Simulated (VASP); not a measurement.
Energy against volume of IrO2 (rutile). Method: PBE GGA, VASP's PBE PAW potentials (set 64) (plane waves; VASP). Settings: 520 eV cut-off, 7×7×10 Γ-centred mesh, first-order Methfessel-Paxton smearing of 0.10 eV, potentials Ir O.

Shape and ions are relaxed at each volume.

| V (Å³/atom) | E (eV/atom) |
|---|---|
| 10.631 | -7.03494 |
| 10.960 | -7.04402 |
| 11.289 | -7.03682 |
| 11.617 | -7.01595 |

**Question.** Fit these four points and predict the energy of the run at 10.302 Å³/atom.

**Answer.** A cubic in V^(−2/3), the third-order Birch-Murnaghan form, passes through the four points with V0 = 10.97 Å³/atom and B0 = 262 GPa, and gives -7.0066 eV/atom there. The run gave -7.0065 eV/atom, +0.1 meV/atom from the fit; all five points give B0 = 263 GPa.

The compound is IrO2 in the rutile structure. It was relaxed first.
